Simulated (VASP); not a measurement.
OSZICAR of a VASP run on Er (hcp):

**OSZICAR**
```
       N       E                     dE             d eps       ncg     rms          rms(c)
DAV:   1     0.379632482827E+02    0.37963E+02   -0.79164E+03  2940   0.117E+03
DAV:   2    -0.680536149997E+01   -0.44769E+02   -0.43667E+02  2791   0.468E+02
DAV:   3    -0.890011034515E+01   -0.20947E+01   -0.19541E+01  2964   0.515E+01
DAV:   4    -0.898838685476E+01   -0.88277E-01   -0.87694E-01  2951   0.101E+01
DAV:   5    -0.899438403804E+01   -0.59972E-02   -0.48958E-02  2844   0.204E+00    0.245E+01
DAV:   6    -0.899327710257E+01    0.11069E-02   -0.33298E-03  2995   0.742E-01    0.233E+01
DAV:   7    -0.900299909988E+01   -0.97220E-02   -0.20341E-01  2566   0.828E+00    0.702E-01
DAV:   8    -0.900314626020E+01   -0.14716E-03   -0.11068E-02  2443   0.146E+00    0.638E-01
DAV:   9    -0.899804332773E+01    0.51029E-02   -0.19272E-02  2659   0.193E+00    0.609E-01
DAV:  10    -0.899797144389E+01    0.71884E-04   -0.10917E-03  2577   0.484E-01    0.463E-02
DAV:  11    -0.899796738689E+01    0.40570E-05   -0.29433E-05  3011   0.830E-02    0.412E-02
DAV:  12    -0.899795286202E+01    0.14525E-04   -0.39521E-05  2729   0.108E-01    0.608E-02
DAV:  13    -0.899795113257E+01    0.17294E-05   -0.61550E-06  2466   0.264E-02    0.233E-02
DAV:  14    -0.899795086862E+01    0.26395E-06   -0.16933E-07  1262   0.947E-03
   1 F= -.89979509E+01 E0= -.89988872E+01  d E =0.280897E-02
```

Question: Which electronic solver shows in the log?

Answer: It is blocked Davidson (ALGO = Normal, or the opening steps of other solvers). The INCAR had ALGO = Normal.

Question: Can the final energy be trusted as converged?

Answer: The run converged. It stopped with EDIFF = 1E-6, NELM = 100 (PBE GGA, plane waves, VASP's PBE PAW potentials (set 64)). The 4f electrons are frozen in the core of the lanthanide potential, so the 4f levels and their magnetism are missing.

The crystal is the metal Er in the hcp structure. The cell was not relaxed at this level. The run is one of a series of settings (AMIX = 0.05, BMIX = 0.0001, IMIX = 4 against the base run), some of them coarse on purpose.
